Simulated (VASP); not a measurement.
Data:

```yaml
crystal:
  lattice:
    - [0.00000, 2.53621, 2.53621]
    - [2.53621, 0.00000, 2.53621]
    - [2.53621, 2.53621, 0.00000]
  atoms:
    - { symbol: Hf, position: [0.00000, 0.00000, 0.00000] }
    - { symbol: O, position: [0.25000, 0.25000, 0.25000] }
    - { symbol: O, position: [0.75000, 0.75000, 0.75000] }
```

These are PBE GGA, VASP's PBE PAW potentials (set 64) (plane waves; VASP) values and carry that method's errors. Run with 600 eV cut-off, 8×8×8 Γ-centred mesh, Gaussian smearing of 0.050 eV, potentials Hf_pv O.

Unless said otherwise, spin-orbit coupling is left out, though it shifts the bands of the heavy elements here.

Each row applies one change to this cell, which was relaxed at other settings and keeps the small stress of the first row; at a fixed cut-off the stress holds a Pulay part, so it need not integrate to ΔE exactly. Stress is in GPa, positive when the cell is compressed; gaps are those on the k-mesh, and 0.00 means metallic.

```csv
change,ΔE (meV/atom),σxx,σyy,σzz,"largest shear component, with its sign (GPa)",largest force (eV/Å),gap (eV)
none,0.0,-0.25,-0.25,-0.25,0.00,0.000,3.80
uniaxial strain of +1.5 % along x,4.0,-8.43,-1.59,-1.59,0.00,0.000,3.69
uniaxial strain of +1.0 % along z,1.8,-1.16,-1.16,-5.76,0.00,0.000,3.73
atom 1 (Hf) moved by 0.050 Å along x,2.1,0.03,0.02,0.02,0.00,0.258,3.80
atom 1 (Hf) moved by -0.025 Å along y,0.5,-0.18,-0.18,-0.18,0.00,0.127,3.80
biaxial strain of +2.0 % in the xz plane,16.6,-12.32,-3.55,-12.32,0.00,0.000,3.54
biaxial strain of -2.0 % in the xz plane,[?],[?],[?],[?],[?],[?],[?]
atom 3 (O) moved by -0.050 Å along x,[?],[?],[?],[?],[?],[?],[?]
isotropic strain of +1.0 %,7.0,-7.30,-7.30,-7.30,0.00,0.000,3.72
```

Fill in the missing entries.

- biaxial strain of -2.0 % in the xz plane, ΔE (meV/atom): 19.3
- biaxial strain of -2.0 % in the xz plane, σxx: 14.19
- biaxial strain of -2.0 % in the xz plane, σyy: 4.21
- biaxial strain of -2.0 % in the xz plane, σzz: 14.19
- biaxial strain of -2.0 % in the xz plane, largest shear component, with its sign (GPa): 0.00
- biaxial strain of -2.0 % in the xz plane, largest force (eV/Å): 0.000
- biaxial strain of -2.0 % in the xz plane, gap (eV): 3.76
- atom 3 (O) moved by -0.050 Å along x, ΔE (meV/atom): 4.5
- atom 3 (O) moved by -0.050 Å along x, σxx: 0.12
- atom 3 (O) moved by -0.050 Å along x, σyy: -0.12
- atom 3 (O) moved by -0.050 Å along x, σzz: -0.12
- atom 3 (O) moved by -0.050 Å along x, largest shear component, with its sign (GPa): -1.69
- atom 3 (O) moved by -0.050 Å along x, largest force (eV/Å): 0.546
- atom 3 (O) moved by -0.050 Å along x, gap (eV): 3.79

Failed runs are left out, and for metals the shear rows, which the mesh's noise covers.

The compound is HfO2 in the fluorite structure, the high-temperature cubic form, which is unstable at 0 K; the monoclinic form is the stable one.
